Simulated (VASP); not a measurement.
Method: PBE GGA, VASP's PBE PAW potentials (set 64) (plane waves; VASP 6.6.1).

A VASP calculation is set up with these files.

KPOINTS:
```
Automatic mesh
0
Gamma
9 9 9
0 0 0
```

### INCAR
```
SYSTEM = AuAl2
PREC = Accurate; ENCUT = 500; LREAL = .FALSE.
LASPH = .TRUE.
EDIFF = 1E-6; NELM = 100; ALGO = Normal
LMAXMIX = 6
ISMEAR = 1; SIGMA = 0.1
GGA = PE
IBRION = 2; NSW = 40; ISIF = 3
EDIFFG = -0.02; PSTRESS = 450
LWAVE = .FALSE.; LCHARG = .FALSE.
```

### POSCAR
```
AuAl2
1
    0.0000000000     2.8475158030     2.8475158030
    2.8475158030     0.0000000000     2.8475158030
    2.8475158030     2.8475158030     0.0000000000
Al Au
2 1
Direct
  0.2500000000   0.2500000000   0.2500000000
  0.7500000000   0.7500000000   0.7500000000
  0.0000000000   0.0000000000   0.0000000000
```

POTCAR, in this order: Al Au (PBE.64 set). Program: vasp_std.

Output of the run:

**OUTCAR**
```
 ion  position               nearest neighbor table
   1  0.250  0.250  0.250-   3 2.47   3 2.47   3 2.47   3 2.47   2 2.85   2 2.85   2 2.85   2 2.85
                             2 2.85   2 2.85
   2  0.750  0.750  0.750-   3 2.47   3 2.47   3 2.47   3 2.47   1 2.85   1 2.85   1 2.85   1 2.85
                             1 2.85   1 2.85
   3  0.000  0.000  0.000-   2 2.47   1 2.47   2 2.47   1 2.47   2 2.47   2 2.47   1 2.47   1 2.47
  LATTYP: Found a face centered cubic cell.
 ALAT       =     5.6950316060
 Subroutine PRICEL returns:
 Original cell was already a primitive cell.
 Subroutine GETGRP returns: Found 48 space group operations
The static configuration has the point symmetry O_h .
The dynamic configuration has the point symmetry O_h .
 Subroutine INISYM returns: Found 48 space group operations
 Subroutine IBZKPT returns following result:
 Found     35 irreducible k-points:

 Following reciprocal coordinates:
            Coordinates               Weight
  0.000000  0.000000  0.000000      1.000000
  0.111111  0.000000  0.000000      8.000000
  0.222222  0.000000  0.000000      8.000000
  0.333333  0.000000  0.000000      8.000000
  0.444444  0.000000  0.000000      8.000000
  0.111111  0.111111  0.000000      6.000000
  0.222222  0.111111  0.000000     24.000000
  0.333333  0.111111  0.000000     24.000000
  0.444444  0.111111  0.000000     24.000000
 -0.444444  0.111111  0.000000     24.000000
 -0.333333  0.111111  0.000000     24.000000
 -0.222222  0.111111  0.000000     24.000000
 -0.111111  0.111111  0.000000     12.000000
  0.222222  0.222222  0.000000      6.000000
  0.333333  0.222222  0.000000     24.000000
  0.444444  0.222222  0.000000     24.000000
 -0.444444  0.222222  0.000000     24.000000
 -0.333333  0.222222  0.000000     24.000000
 -0.222222  0.222222  0.000000     12.000000
  0.333333  0.333333  0.000000      6.000000
  0.444444  0.333333  0.000000     24.000000
...
```

File OSZICAR:
```
       N       E                     dE             d eps       ncg     rms          rms(c)
DAV:   1     0.623014798534E+02    0.62301E+02   -0.72641E+03   880   0.115E+03
DAV:   2    -0.109086260755E+02   -0.73210E+02   -0.67531E+02   928   0.214E+02
DAV:   3    -0.127654304953E+02   -0.18568E+01   -0.18148E+01  1072   0.326E+01
DAV:   4    -0.127805441962E+02   -0.15114E-01   -0.15098E-01   956   0.340E+00
DAV:   5    -0.127807528715E+02   -0.20868E-03   -0.20867E-03  1076   0.428E-01    0.112E+01
DAV:   6    -0.113876473990E+02    0.13931E+01   -0.65055E+00   960   0.295E+01    0.416E+00
DAV:   7    -0.113151023704E+02    0.72545E-01   -0.23665E-01   920   0.564E+00    0.212E+00
DAV:   8    -0.112788072877E+02    0.36295E-01   -0.16832E-02   980   0.116E+00    0.398E-01
DAV:   9    -0.112780623008E+02    0.74499E-03   -0.20854E-03   980   0.553E-01    0.189E-01
DAV:  10    -0.112781671663E+02   -0.10487E-03   -0.18907E-04   924   0.124E-01    0.314E-02
DAV:  11    -0.112781586664E+02    0.84999E-05   -0.45054E-06  1032   0.193E-02    0.104E-02
DAV:  12    -0.112781597393E+02   -0.10729E-05   -0.21850E-06   892   0.118E-02    0.348E-03
DAV:  13    -0.112781599492E+02   -0.20994E-06   -0.18014E-07   492   0.521E-03
   1 F= 0.16915528E+01 E0= 0.16911889E+01  d E =0.169155E+01
       N       E                     dE             d eps       ncg     rms          rms(c)
DAV:   1    -0.153312764666E+02   -0.40531E+01   -0.10781E+02   932   0.123E+02    0.233E+01
DAV:   2    -0.800696982565E+01    0.73243E+01   -0.29069E+01   896   0.638E+01    0.538E+00
DAV:   3    -0.788936008483E+01    0.11761E+00   -0.75794E-01   944   0.941E+00    0.261E+00
DAV:   4    -0.781636247863E+01    0.72998E-01   -0.12498E-01   912   0.233E+00    0.574E-01
DAV:   5    -0.781778491651E+01   -0.14224E-02   -0.53423E-03  1008   0.608E-01    0.320E-01
DAV:   6    -0.781870449072E+01   -0.91957E-03   -0.60379E-04   900   0.207E-01    0.439E-02
DAV:   7    -0.781870292402E+01    0.15667E-05   -0.56169E-05  1004   0.479E-02    0.128E-02
DAV:   8    -0.781870499817E+01   -0.20742E-05   -0.20413E-06   776   0.143E-02    0.249E-03
DAV:   9    -0.781870508607E+01   -0.87897E-07   -0.14537E-07   468   0.497E-03
   2 F= 0.26291506E+01 E0= 0.26292871E+01  d E =0.937598E+00
       N       E                     dE             d eps       ncg     rms          rms(c)
DAV:   1    -0.144655405534E+02   -0.66468E+01   -0.61238E+01   912   0.926E+01    0.157E+01
DAV:   2    -0.108463080384E+02    0.36192E+01   -0.11549E+01   888   0.408E+01    0.690E+00
DAV:   3    -0.107614891885E+02    0.84819E-01   -0.37221E-01   964   0.597E+00    0.469E+00
DAV:   4    -0.107218946668E+02    0.39595E-01   -0.71848E-02   872   0.214E+00    0.112E+00
DAV:   5    -0.107179482996E+02    0.39464E-02   -0.85855E-03  1004   0.116E+00    0.223E-01
DAV:   6    -0.107179160446E+02    0.32255E-04   -0.14205E-03   904   0.386E-01    0.117E-01
DAV:   7    -0.107179320395E+02   -0.15995E-04   -0.69909E-05   968   0.846E-02    0.273E-02
DAV:   8    -0.107179299746E+02    0.20649E-05   -0.51943E-06   936   0.175E-02    0.681E-03
DAV:   9    -0.107179296694E+02    0.30518E-06   -0.12441E-06   512   0.135E-02
   3 F= 0.15643479E+01 E0= 0.15638928E+01  d E =-.127205E+00
       N       E                     dE             d eps       ncg     rms          rms(c)
DAV:   1    -0.106821153699E+02    0.35815E-01   -0.22739E-02   928   0.178E+00    0.234E-01
DAV:   2    -0.106806301831E+02    0.14852E-02   -0.53701E-03   920   0.938E-01    0.670E-02
DAV:   3    -0.106806119357E+02    0.18247E-04   -0.11451E-04   900   0.991E-02    0.412E-02
DAV:   4    -0.106806028900E+02    0.90457E-05   -0.30142E-05   876   0.353E-02    0.780E-03
DAV:   5    -0.106806030679E+02   -0.17792E-06   -0.36237E-06   840   0.238E-02
   4 F= 0.15638425E+01 E0= 0.15633877E+01  d E =-.127710E+00
```

**OUTCAR**
```
------------------------ aborting loop because EDIFF is reached ----------------------------------------
  FORCE on cell =-STRESS in cart. coord.  units (eV):
  Direction    XX          YY          ZZ          XY          YZ          ZX
  --------------------------------------------------------------------------------------
  Total       12.2071795     12.2071795     12.2071795      0.0000000     -0.0000000      0.0000000
  in kB      448.6304202    448.6304202    448.6304202      0.0000000     -0.0000000      0.0000000
  external PRESSURE =      -1.3695798 kB  Pullay stress =     450.0000000 kB
  volume of cell :       43.60
      direct lattice vectors                 reciprocal lattice vectors
     0.000000000  2.793416747  2.793416747    -0.178992268  0.178992268  0.178992268
     2.793416747 -0.000000000  2.793416747     0.178992268 -0.178992268  0.178992268
     2.793416747  2.793416747 -0.000000000     0.178992268  0.178992268 -0.178992268
 POSITION                                       TOTAL-FORCE (eV/Angst)
 -----------------------------------------------------------------------------------
      1.39671      1.39671      1.39671         0.000000      0.000000      0.000000
      4.19013      4.19013      4.19013        -0.000000     -0.000000     -0.000000
      5.58683      2.79342      2.79342        -0.000000     -0.000000     -0.000000
 -----------------------------------------------------------------------------------
    total drift:                                0.000000     -0.000000     -0.000000
  FREE ENERGIE OF THE ION-ELECTRON SYSTEM (eV)
  ---------------------------------------------------
  free  energy   TOTEN  =       -10.6806030679 eV

  energy  without entropy=      -10.6819673530  energy(sigma->0) =      -10.68105783
  enthalpy is  TOTEN    =         1.5638424885 eV   P V=       12.2444455564

 reached required accuracy - stopping structural energy minimisation
```
(Selected blocks of OUTCAR.)

### CONTCAR
```
AuAl2
   1.00000000000000
     0.0000000000000000    2.7934167470320621    2.7934167470320621
     2.7934167470320621   -0.0000000000000000    2.7934167470320621
     2.7934167470320621    2.7934167470320621   -0.0000000000000000
  Al              Au
     2     1
Direct
     0.2500000000000000    0.2500000000000000    0.2500000000000000
     0.7500000000000000    0.7500000000000000    0.7500000000000000
     0.0000000000000000    1.0000000000000000    1.0000000000000000
```

Energy and stress use the plane-wave basis of the starting cell.

The compound is AuAl2 in the fluorite structure. This run relaxes it under an external pressure of 45 GPa. Symmetry was kept, so distortions that lower it aren't found. The electron count is odd and the run is not spin-polarised, which forces a metal.
